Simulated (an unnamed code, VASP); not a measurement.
# Hf9Mo4S8O18 (MoS2 on t-HfO2(111)) in two plane-wave programs, part 2 of 2

Aim: how closely do two programs agree when they are given the same cell, functional and k mesh? Of the first pair: The structure shown is the start of the unnamed-code relaxation below; VASP solves that cell, so the two are compared at the walk's first step.

VASP 6.6.1 and the unnamed code.

So far: The structure; the unnamed code: relaxation, PBE with D3(BJ).

### Step 3. VASP: single point, PBE with D3(BJ), start cell, pair 1

Level of this step: PBE with D3(BJ), no spin polarisation; plane waves and PAW (O, Hf_pv, Mo_sv, S) (VASP).

The same cell, functional, mesh and smearing now go to VASP, with its own data sets.

Lines of VASP's logs that name or quote its potential files are left out.

File INCAR:

```
SYSTEM = Hf9Mo4S8O18
PREC = Accurate
ENCUT = 520
EDIFF = 1E-06
NELM = 120
ISMEAR = -1
SIGMA = 0.025
LREAL = Auto
ALGO = Normal
GGA = PE
IVDW = 12
NBANDS = 356
LASPH = .TRUE.
LORBIT = 11
LWAVE = .FALSE.
LCHARG = .FALSE.
ISIF = 2
GGA_COMPAT = .FALSE.
EFERMI = MIDGAP
```

File POSCAR:

```
Hf9Mo4S8O18
1.0
    6.3600000000      0.0000000000      0.0000000000
    0.0000000000     11.0158400000      0.0000000000
    0.0000000000      0.0000000000     28.7754700000
O Hf Mo S
36 18 8 16
Direct
    0.7479559748      0.2494408052      0.2604614277
    0.3116823899      0.0841243155      0.2701189590
    0.0847641509      0.2496495955      0.3124605784
    0.6515094340      0.0831802205      0.3220486060
    0.4251886792      0.2505301457      0.3631113584
    0.9949056604      0.0841515490      0.3739608771
    0.7638993711      0.2496405177      0.4146900120
    0.3316352201      0.0827172508      0.4252093884
    0.1030974843      0.2502124214      0.4669289502
    0.6739937107      0.0831620648      0.4763293180
    0.4449056604      0.2505573792      0.5178890214
    0.0121383648      0.0822996703      0.5279496738
    0.7450628931      0.5838683205      0.2609305773
    0.3148427673      0.4169268980      0.2712310173
    0.0870440252      0.5847125594      0.3128289477
    0.6510377358      0.4153564322      0.3221806629
    0.4253773585      0.5841315778      0.3636083094
    0.9899213836      0.4163913056      0.3740686077
    0.7652987421      0.5834416622      0.4146900120
    0.3335534591      0.4167816526      0.4255986088
    0.1067452830      0.5834961292      0.4662200131
    0.6718238994      0.4170539877      0.4766698858
    0.4453459119      0.5838683205      0.5173990208
    0.0129559748      0.4173444785      0.5277411629
    0.7449842767      0.9166981365      0.2601590869
    0.3138679245      0.7507734317      0.2706298107
    0.0852201258      0.9159628317      0.3125092310
    0.6563364780      0.7483133379      0.3227783942
    0.4276886792      0.9169704716      0.3630800818
    0.9944654088      0.7498384145      0.3735716567
    0.7662578616      0.9167072143      0.4148602959
    0.3327987421      0.7507915874      0.4254700271
    0.1056918239      0.9167889149      0.4663798715
    0.6738050314      0.7502106058      0.4768783968
    0.4444968553      0.9165619689      0.5177917163
    0.0109276730      0.7495297680      0.5277203118
    0.4520597484      0.2493137155      0.2916094854
    0.9489308176      0.0846599079      0.2907789169
    0.1304559748      0.2493772604      0.3943115438
    0.6275628931      0.0830894421      0.3945409058
    0.8075943396      0.2515377856      0.4972290635
    0.3077672956      0.0835070226      0.4979414758
    0.4481289308      0.5844674578      0.2916685635
    0.9488522013      0.4171084547      0.2914704782
    0.1294025157      0.5840317216      0.3942802672
    0.6287264151      0.4168361196      0.3944992037
    0.8082232704      0.5833690395      0.4969997015
    0.3098742138      0.4162642159      0.4976391350
    0.4498742138      0.9154817063      0.2914809037
    0.9467767296      0.7510185333      0.2916407621
    0.1271069182      0.9171701840      0.3946312606
    0.6280660377      0.7504738631      0.3939605504
    0.8082861635      0.9144559108      0.4975696314
    0.3122169811      0.7504012404      0.4971804110
    0.0003930818      0.9997331116      0.6851495388
    0.5014150943      0.0022966928      0.6848889002
    0.2480031447      0.2502759662      0.6851495388
    0.9998899371      0.5010512135      0.6851008863
    0.7512735849      0.2509477262      0.6848402476
    0.4986006289      0.4989814667      0.6856499651
    0.2509748428      0.7496114686      0.6854588300
    0.7538522013      0.7495025345      0.6849097513
    0.2497327044      0.0842332496      0.7394388345
    0.2534433962      0.0816097547      0.6303598169
    0.7500628931      0.0831257535      0.7398211046
    0.7495440252      0.0839518366      0.6304814483
    0.5020283019      0.3332292408      0.7391503944
    0.5008805031      0.3335469651      0.6306899592
    0.2529874214      0.5843403681      0.7395917426
    0.2474371069      0.5838773984      0.6307316614
    0.0013050314      0.3328207381      0.7400400410
    0.9979088050      0.3317404755      0.6300088235
    0.7494968553      0.5821072201      0.7397516009
    0.7490723270      0.5822070764      0.6308915198
    0.5002044025      0.8347978910      0.7395396148
    0.5024528302      0.8334271376      0.6301617315
    0.9988993711      0.8331457247      0.7394492601
    0.0003144654      0.8339264187      0.6312112365
```

File KPOINTS:

```
Automatic mesh
0
Gamma
3 2 1
0 0 0
```

Potentials, in the order of the species: O, Hf_pv, Mo_sv and S (PBE family, release 64).

The run is started by

```sh
$ export OMP_NUM_THREADS=3
$ mpirun -np 1 vasp_std
```

Numbers of over 12 decimals in the logs are rounded to 6 here.

The log of the run:

```text
[banner, memory and clock lines left out]
running    1 mpi-ranks, on    1 nodes
[...]
Offloading initialized ...    1 GPUs detected
[...]
LDA part: xc-table for (Slater+PW92), standard interpolation
 POSCAR, INCAR and KPOINTS ok, starting setup
[...]
entering main loop
       N       E                     dE             d eps       ncg     rms          rms(c)
DAV:   1     0.543223307548E+04    0.54322E+04   -0.32225E+05  3232   0.153E+03
DAV:   2    -0.277507225786E+03   -0.57097E+04   -0.55551E+04  3456   0.412E+02
DAV:   3    -0.811189100328E+03   -0.53368E+03   -0.52938E+03  3288   0.116E+02
DAV:   4    -0.831514371045E+03   -0.20325E+02   -0.20246E+02  3608   0.222E+01
[...]
DAV:  32    -0.708778620761E+03   -0.36025E-05   -0.12517E-07  1944   0.372E-04    0.512E-04
DAV:  33    -0.708778624623E+03   -0.38628E-05   -0.20532E-07  1928   0.362E-04    0.159E-04
DAV:  34    -0.708778625398E+03   -0.77498E-06   -0.60622E-08  1808   0.246E-04
   1 F= -.72711797E+03 E0= -.72711797E+03  d E =-.560119E-14
```

OUTCAR, selected parts (step 3):

```text
  FREE ENERGIE OF THE ION-ELECTRON SYSTEM (eV)
  ---------------------------------------------------
  free  energy   TOTEN  =      -727.1179719831 eV

  energy  without entropy=     -727.1179719831  energy(sigma->0) =     -727.11797198
```

This run has no spin polarisation, so a moment on Mo, if there is one, isn't seen. The gap is read on the k-mesh alone, so it is an upper bound where the band edges lie off the mesh. Harder data sets than Hf_pv exist (the GW ones), and pressures, volumes and forces can shift noticeably with them.

### Step 4. Differences

Known differences besides the potentials themselves: the data sets hold 892 valence electrons in the unnamed code (on its default PAW (the set named soft_2) files) and 604 in VASP; the cutoff is 420 eV in the unnamed code and 520 eV in VASP (PREC = Accurate, projectors in real space). Total energies have different zeros and are not compared.

Forces on 7 of the 78 atoms, those with the largest forces and the largest differences (eV/Å; atoms numbered as in POSCAR):

| atom | unnamed code x, y, z | VASP x, y, z |
| --- | --- | --- |
| Hf38 | -0.740, -0.050, 1.197 | -0.757, -0.037, 1.363 |
| Hf41 | 0.802, -0.300, -1.067 | 0.821, -0.292, -1.237 |
| Hf44 | -0.789, 0.039, 1.270 | -0.808, 0.032, 1.439 |
| Hf47 | 1.051, 0.027, -0.819 | 1.065, 0.029, -0.985 |
| Hf50 | -0.496, -0.057, 0.985 | -0.518, -0.055, 1.162 |
| Hf53 | 0.990, 0.362, -1.013 | 1.007, 0.350, -1.182 |
| Hf54 | -1.235, -0.086, -0.133 | -1.241, -0.085, -0.238 |

The forces differ by 41 meV/Å r.m.s., which is 11.2 % of the r.m.s. force of 0.371 eV/Å (both taken over all components). Where the cell holds vacuum, a pressure given here is an average over it and none of the material.

### Step 5. The unnamed code: relaxation, PBE with D3(BJ)

This run makes the geometry at which the two programs are then compared.

The structure compared here is the end of the unnamed-code relaxation.

This is the run of step 2 again, met here at its other cell.

### Step 6. VASP: single point, PBE with D3(BJ), relaxed atoms in a fixed cell, pair 2

The same cell, functional, mesh and smearing now go to VASP, with its own data sets.

INCAR is that of step 3.

File POSCAR:

```
Hf9Mo4S8O18
1.0
    6.3600000000      0.0000000000      0.0000000000
    0.0000000000     11.0158400000      0.0000000000
    0.0000000000      0.0000000000     28.7754700000
O Hf Mo S
36 18 8 16
Direct
    0.7479500000      0.2494400000      0.2604600000
    0.3116900000      0.0841200000      0.2701200000
    0.0847600000      0.2496500000      0.3124600000
    0.6515100000      0.0831800000      0.3220500000
    0.4217000000      0.2390300000      0.3627100000
    0.9936000000      0.0858700000      0.3696200000
    0.7632600000      0.2593500000      0.4114800000
    0.3262200000      0.0670200000      0.4243600000
    0.0953300000      0.2324200000      0.4612400000
    0.6758700000      0.0960200000      0.4705500000
    0.4459300000      0.2559700000      0.5127100000
    0.0137600000      0.0508800000      0.5218100000
    0.7450700000      0.5838700000      0.2609300000
    0.3148400000      0.4169300000      0.2712300000
    0.0870400000      0.5847100000      0.3128300000
    0.6510400000      0.4153600000      0.3221800000
    0.4278200000      0.5751600000      0.3623600000
    0.9950600000      0.4202400000      0.3686100000
    0.7710300000      0.5906900000      0.4117100000
    0.3263800000      0.4040500000      0.4220300000
    0.1075600000      0.5726500000      0.4596800000
    0.6700300000      0.4269100000      0.4691300000
    0.4519200000      0.5837500000      0.5132600000
    0.0005500000      0.4061000000      0.5196800000
    0.7449800000      0.9167000000      0.2601600000
    0.3138700000      0.7507700000      0.2706300000
    0.0852200000      0.9159600000      0.3125100000
    0.6556200000      0.7483500000      0.3232600000
    0.4287600000      0.9128100000      0.3624500000
    0.9974300000      0.7544000000      0.3696700000
    0.7620300000      0.9261200000      0.4132500000
    0.3407300000      0.7372500000      0.4220800000
    0.0898000000      0.8835700000      0.4602500000
    0.6888300000      0.7555800000      0.4727500000
    0.4506300000      0.9205600000      0.5111100000
    0.0254100000      0.7103700000      0.5270300000
    0.4520600000      0.2493100000      0.2916100000
    0.9489300000      0.0846600000      0.2907800000
    0.1227800000      0.2556900000      0.3899900000
    0.6196600000      0.0919200000      0.3930200000
    0.8012000000      0.2691500000      0.4871900000
    0.3008300000      0.0881900000      0.4949300000
    0.4481300000      0.5844700000      0.2916700000
    0.9488500000      0.4171100000      0.2914700000
    0.1277100000      0.5900800000      0.3893000000
    0.6234600000      0.4292700000      0.3930000000
    0.8209300000      0.5944100000      0.4921800000
    0.2999400000      0.4234000000      0.4927600000
    0.4498700000      0.9154800000      0.2914800000
    0.9467800000      0.7510200000      0.2916400000
    0.1297200000      0.9223100000      0.3906700000
    0.6332800000      0.7583800000      0.3946500000
    0.8015900000      0.9334800000      0.4886600000
    0.2992200000      0.7490000000      0.4933100000
    0.0059500000      0.9979200000      0.6701500000
    0.5060500000      0.9967500000      0.6701200000
    0.2566400000      0.2472200000      0.6707600000
    0.0055600000      0.4965900000      0.6701800000
    0.7554600000      0.2470600000      0.6708800000
    0.5054800000      0.4977700000      0.6703600000
    0.2545800000      0.7470900000      0.6697300000
    0.7564700000      0.7472000000      0.6696600000
    0.2566900000      0.0798800000      0.7244600000
    0.2578600000      0.0813700000      0.6160900000
    0.7553900000      0.0797000000      0.7245600000
    0.7547800000      0.0811200000      0.6161000000
    0.5058600000      0.3314800000      0.7248900000
    0.5062900000      0.3314300000      0.6167000000
    0.2546900000      0.5811700000      0.7242800000
    0.2544500000      0.5794000000      0.6160800000
    0.0060000000      0.3305600000      0.7249000000
    0.0058600000      0.3285700000      0.6170000000
    0.7562700000      0.5812700000      0.7241100000
    0.7561800000      0.5796000000      0.6155200000
    0.5056400000      0.8294800000      0.7239100000
    0.5058100000      0.8297800000      0.6157200000
    0.0055500000      0.8306700000      0.7240400000
    0.0052300000      0.8329400000      0.6159400000
```

KPOINTS is that of step 3.

The log of the run:

```text
[... set-up lines as in an earlier step ...]
 entering main loop
       N       E                     dE             d eps       ncg     rms          rms(c)
DAV:   1     0.548989686796E+04    0.54899E+04   -0.32277E+05  3224   0.153E+03
DAV:   2    -0.273819420484E+03   -0.57637E+04   -0.56108E+04  3460   0.414E+02
DAV:   3    -0.809990145633E+03   -0.53617E+03   -0.53162E+03  3264   0.116E+02
DAV:   4    -0.830808783731E+03   -0.20819E+02   -0.20735E+02  3640   0.224E+01
[...]
DAV:  33    -0.709730097053E+03   -0.38423E-05   -0.20790E-07  1976   0.397E-04    0.270E-04
DAV:  34    -0.709730098630E+03   -0.15767E-05   -0.92904E-08  1824   0.293E-04    0.164E-04
DAV:  35    -0.709730099390E+03   -0.76042E-06   -0.60496E-08  1824   0.201E-04
   1 F= -.72858141E+03 E0= -.72858141E+03  d E =-.287397E-13
```

From OUTCAR (step 6):

```text
  FREE ENERGIE OF THE ION-ELECTRON SYSTEM (eV)
  ---------------------------------------------------
  free  energy   TOTEN  =      -728.5814066905 eV

  energy  without entropy=     -728.5814066905  energy(sigma->0) =     -728.58140669
```

### Step 7. Side by side

What differs besides the data sets and the points named for the pairs above, as far as they apply: the data sets hold 892 valence electrons in the unnamed code (on its default PAW (the set named soft_2) files) and 604 in VASP. Total energies have different zeros and are not compared.

Compared:

| quantity | unnamed code | VASP | difference |
| --- | --- | --- | --- |
| gap on the k mesh (eV) | 1.535 | 1.548 | -0.013 |

Forces on 7 of the 78 atoms, those with the largest forces and the largest differences (eV/Å; atoms numbered as in POSCAR):

| atom | unnamed code x, y, z | VASP x, y, z |
| --- | --- | --- |
| O15 | -0.337, 0.187, -0.795 | -0.352, 0.193, -0.788 |
| Hf37 | 0.899, -0.106, -0.277 | 0.918, -0.114, -0.166 |
| Hf38 | -0.816, -0.108, 1.143 | -0.830, -0.095, 1.337 |
| Hf43 | 1.205, -0.232, -0.442 | 1.215, -0.241, -0.326 |
| Hf44 | -0.869, 0.033, 1.039 | -0.882, 0.029, 1.245 |
| Hf49 | 0.957, 0.277, -0.351 | 0.973, 0.270, -0.243 |
| Hf50 | -0.821, 0.059, 0.884 | -0.836, 0.062, 1.089 |

The forces differ by 45 meV/Å r.m.s., which is 18.0 % of the r.m.s. force of 0.250 eV/Å (both taken over all components). A gap on the mesh is an upper bound, since the band edges may lie between its points; neither run holds spin-orbit coupling, which can move the band edges of a compound of Hf. Where the cell holds vacuum, a pressure given here is an average over it and none of the material.

### Step 8. Results

- r.m.s. force difference (single point, PBE with D3(BJ), start cell, pair 1): 11 % of the r.m.s. force
- r.m.s. force difference (single point, PBE with D3(BJ), relaxed atoms in a fixed cell, pair 2): 18 % of the r.m.s. force

The r.m.s. force difference is 18 % of the r.m.s. force (single point, PBE with D3(BJ), relaxed atoms in a fixed cell, pair 2), beyond the 3 % picked in this series as the mark of a large difference. The data sets hold unlike numbers of valence electrons (892 in the unnamed code and 604 in VASP), so part of the differences may come from the potentials. What causes the difference of the single point, PBE with D3(BJ), start cell, pair 1 pair stays open here. What causes the difference of the single point, PBE with D3(BJ), relaxed atoms in a fixed cell, pair 2 pair stays open here. Such differences can come from data sets, numerical settings and the points named under the comparisons, not from the functional's error against experiment.

[Lines on the potential files, build, host, timing and source positions are cut from VASP's logs without a mark.]

[Logs are printed without paths, hosts, clocks, repeated set-up lines and the standing remarks that a program may print on its own settings, such as how far it seeks lower states.]

[Hosts, paths, dates, database ids (printed as entryN), source tags and the programs' standing remarks are cut or masked in the printed files.]

[VASP runs that did not converge can be left out without a line of their own.]
